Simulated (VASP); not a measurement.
All values below come from PBEsol GGA, VASP's PBE PAW potentials (set 64) (plane waves; VASP).

VASP input:

**POSCAR**
```
TaC
1
    0.0000000000     2.2217117846     2.2217117846
    2.2217117846    -0.0000000000     2.2217117846
    2.2217117846     2.2217117846    -0.0000000000
Ta C
1 1
Direct
  0.0000000000   0.0000000000   0.0000000000
  0.5000000000   0.5000000000   0.5000000000
```

File KPOINTS:
```
Automatic mesh
0
Gamma
14 14 14
0 0 0
```

### INCAR
```
! general
SYSTEM  = TaC
PREC    = Accurate
ENCUT   = 620
LREAL   = .FALSE.
LASPH   = .TRUE.

! electronic loop
EDIFF   = 1E-6
NELM    = 100
ALGO    = Normal
LMAXMIX = 6

! smearing
ISMEAR  = 1
SIGMA   = 0.1

! functional
GGA     = PS

! ions
IBRION  = 2
NSW     = 40
ISIF    = 3
EDIFFG  = -0.02

! output
LWAVE   = .FALSE.
LCHARG  = .FALSE.
```

POTCAR, in this order: Ta_pv C (PBE.64 set). Program: vasp_std.

The run wrote:

### OSZICAR
```
       N       E                     dE             d eps       ncg     rms          rms(c)
DAV:   1     0.850151551210E+02    0.85015E+02   -0.91415E+03  2288   0.153E+03
DAV:   2    -0.232057447183E+02   -0.10822E+03   -0.10356E+03  2716   0.344E+02
DAV:   3    -0.267173265453E+02   -0.35116E+01   -0.34614E+01  2867   0.542E+01
DAV:   4    -0.267683343076E+02   -0.51008E-01   -0.50338E-01  2689   0.623E+00
DAV:   5    -0.267694912627E+02   -0.11570E-02   -0.11548E-02  2920   0.648E-01    0.257E+01
DAV:   6    -0.236171360319E+02    0.31524E+01   -0.14539E+01  2486   0.308E+01    0.101E+01
DAV:   7    -0.235500633818E+02    0.67073E-01   -0.31033E-01  2522   0.507E+00    0.601E+00
DAV:   8    -0.235205371072E+02    0.29526E-01   -0.69256E-02  2477   0.242E+00    0.354E-01
DAV:   9    -0.235194485638E+02    0.10885E-02   -0.90833E-03  2651   0.628E-01    0.185E-01
DAV:  10    -0.235192073853E+02    0.24118E-03   -0.14247E-03  2578   0.361E-01    0.271E-02
DAV:  11    -0.235191966388E+02    0.10747E-04   -0.49731E-05  2666   0.791E-02    0.166E-02
DAV:  12    -0.235191956478E+02    0.99102E-06   -0.49895E-06  2605   0.234E-02
   1 F= -.23519196E+02 E0= -.23519105E+02  d E =-.235192E+02
```

**OUTCAR**
```
------------------------ aborting loop because EDIFF is reached ----------------------------------------
  FORCE on cell =-STRESS in cart. coord.  units (eV):
  Direction    XX          YY          ZZ          XY          YZ          ZX
  --------------------------------------------------------------------------------------
  Total       -0.0109263     -0.0109263     -0.0109263      0.0000000     -0.0000000     -0.0000000
  in kB       -0.7981643     -0.7981643     -0.7981643      0.0000000     -0.0000000     -0.0000000
  external PRESSURE =      -0.7981643 kB  Pullay stress =       0.0000000 kB
  volume of cell :       21.93
      direct lattice vectors                 reciprocal lattice vectors
     0.000000000  2.221711785  2.221711785    -0.225051694  0.225051694  0.225051694
     2.221711785  0.000000000  2.221711785     0.225051694 -0.225051694  0.225051694
     2.221711785  2.221711785  0.000000000     0.225051694  0.225051694 -0.225051694
  FREE ENERGIE OF THE ION-ELECTRON SYSTEM (eV)
  ---------------------------------------------------
  free  energy   TOTEN  =       -23.5191956478 eV

  energy  without entropy=      -23.5189223609  energy(sigma->0) =      -23.51910455

 reached required accuracy - stopping structural energy minimisation
```
(Selected blocks of OUTCAR.)

File OUTCAR:
```
 val. band max:        8.3785080200   @ k =  -0.2143   0.1429   0.0000

 cond. band min:       8.4378139742   @ k =   0.1429   0.0714   0.0000


 Fermi energy:         8.4132241072

 k-point     1 :       0.0000    0.0000    0.0000
  band No.  band energies     occupation
      1     -26.6412      2.00000
      2     -26.6412      2.00000
      3     -26.6412      2.00000
      4      -6.5274      2.00000
      5       6.9513      2.00000
      6       6.9513      2.00000
      7       6.9513      2.00000
      8       7.8686      2.00000
      9       7.8686      2.00000
     10       7.8686      2.00000
     11       8.9725     -0.00000

 k-point     2 :       0.0714    0.0000    0.0000
  band No.  band energies     occupation
      1     -26.6805      2.00000
      2     -26.6452      2.00000
      3     -26.6452      2.00000
      4      -6.3803      2.00000
      5       6.2254      2.00000
      6       6.6083      2.00000
      7       6.6083      2.00000
      8       7.4578      2.00000
      9       7.4578      2.00000
     10       8.2890      2.07083
     11      10.0169     -0.00000

 k-point     3 :       0.1429    0.0000    0.0000
  band No.  band energies     occupation
      1     -26.7890      2.00000
      2     -26.6561      2.00000
      3     -26.6561      2.00000
      4      -5.9544      2.00000
      5       5.0095      2.00000
      6       5.5777      2.00000
      7       5.5777      2.00000
      8       7.7432      2.00000
      9       7.7432      2.00000
     10       8.7407     -0.00004
     11      11.6148      0.00000

 k-point     4 :       0.2143    0.0000    0.0000
  band No.  band energies     occupation
      1     -26.9420      2.00000
      2     -26.6718      2.00000
      3     -26.6718      2.00000
      4      -5.2919      2.00000
      5       3.7072      2.00000
      6       4.6076      2.00000
      7       4.6076      2.00000
      8       8.3585      1.79017
      9       8.3585      1.79017
...
```

Unless said otherwise, spin-orbit coupling is left out, though it shifts the bands of the heavy elements here.

The compound is TaC in the rock salt structure. It was relaxed first. The electron count is odd and the run is not spin-polarised, which forces a metal.
